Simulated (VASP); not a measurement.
Calculation: r2SCAN meta-GGA, VASP's PBE PAW potentials (set 64) (plane waves; VASP).

VASP input:

POSCAR:
```
PbO monolayer
39.0576420
  0.1018483258   0.0000000000   0.0000000000
  0.0000000000   0.1018483258   0.0000000000
  0.0000000000   0.0000000000   0.5000000039
Pb O
2 2
Cart
  0.0509241629   0.0000000000   0.2192557973
  0.1018483258   0.0509241629   0.2807442066
  0.0509241629   0.0509241629   0.2500000019
  0.1018483258   0.0000000000   0.2500000019
```

**INCAR**
```
EDIFF = 1E-6   ! SCF stop (eV)
SIGMA = 0.05   ! width (eV)
LMIXTAU = .TRUE.
ISMEAR = 0
SYSTEM = PbO monolayer
PREC = Normal
ENCUT = 500   ! plane-wave cut-off (eV)
LCHARG = .FALSE.
ALGO = Normal
LREAL = .FALSE.   ! projection in real space or not
LVHAR = .TRUE.
LASPH = .TRUE.   ! aspherical one-centre terms
NELM = 100   ! most electronic steps
LWAVE = .FALSE.
NELMIN = 4
LORBIT = 11   ! lm-projected
LMAXMIX = 4
METAGGA = R2SCAN
```

### KPOINTS
```
Automatic mesh
0
Gamma
12 12 1
0 0 0
```

POTCAR, in this order: Pb_d O (PBE.64 set). Program: vasp_std. Read from the step before: WAVECAR.

Output

### OSZICAR
```
       N       E                     dE             d eps       ncg     rms          rms(c)
DAV:   1    -0.129400020450E+03   -0.12940E+03   -0.44820E-03  1344   0.107E+00    0.291E-03
DAV:   2    -0.129400046362E+03   -0.25912E-04   -0.32966E-06  1120   0.275E-02    0.179E-03
DAV:   3    -0.129400015047E+03    0.31315E-04   -0.56346E-06  1248   0.318E-02    0.510E-04
DAV:   4    -0.129400035578E+03   -0.20532E-04   -0.36217E-06  1120   0.240E-02    0.209E-04
DAV:   5    -0.129400009297E+03    0.26282E-04   -0.17874E-06   896   0.157E-02    0.132E-04
DAV:   6    -0.129400016931E+03   -0.76340E-05   -0.13271E-06   896   0.142E-02    0.102E-04
DAV:   7    -0.129400017002E+03   -0.71257E-07   -0.19242E-07  1008   0.540E-03
   1 F= -.12940002E+03 E0= -.12940002E+03  d E =-.888823E-13
```

OUTCAR:
```
------------------------ aborting loop because EDIFF is reached ----------------------------------------
  FORCE on cell =-STRESS in cart. coord.  units (eV):
  Direction    XX          YY          ZZ          XY          YZ          ZX
  --------------------------------------------------------------------------------------
  Total       -0.0999005     -0.0999005     -0.0403464      0.0000000      0.0000000      0.0000000
  in kB       -0.5179437     -0.5179437     -0.2091796      0.0000000      0.0000000      0.0000000
  external PRESSURE =      -0.4150223 kB  Pullay stress =       0.0000000 kB
  volume of cell :      309.03
      direct lattice vectors                 reciprocal lattice vectors
     3.977955446  0.000000000  0.000000000     0.251385420  0.000000000  0.000000000
     0.000000000  3.977955446  0.000000000     0.000000000  0.251385420  0.000000000
     0.000000000  0.000000000 19.528821152     0.000000000  0.000000000  0.051206368
 POSITION                                       TOTAL-FORCE (eV/Angst)
 -----------------------------------------------------------------------------------
      1.98898      0.00000      8.56361        -0.000000      0.000000     -0.018732
      0.00000      1.98898     10.96521         0.000000      0.000000      0.018732
      1.98898      1.98898      9.76441         0.000000     -0.000000      0.000000
      0.00000      0.00000      9.76441        -0.000000      0.000000      0.000000
 -----------------------------------------------------------------------------------
    total drift:                                0.000000      0.000000     -0.000000
  FREE ENERGIE OF THE ION-ELECTRON SYSTEM (eV)
  ---------------------------------------------------
  free  energy   TOTEN  =      -129.4000170019 eV

  energy  without entropy=     -129.4000170019  energy(sigma->0) =     -129.40001700

 total charge

# of ion       s       p       d       tot
------------------------------------------
    1        1.362   0.612   9.867  11.840
    2        1.362   0.612   9.867  11.840
    3        1.582   3.424   0.000   5.006
    4        1.582   3.424   0.000   5.006
--------------------------------------------------
tot          5.887   8.071  19.734  33.692
```
(Selected blocks of OUTCAR.)

This is a static run at fixed ions and cell, and its electronic steps converged. Forces of 0.019 eV/Å remain on the Pb atoms.

The cell is a sheet with vacuum, built from PbO (litharge).
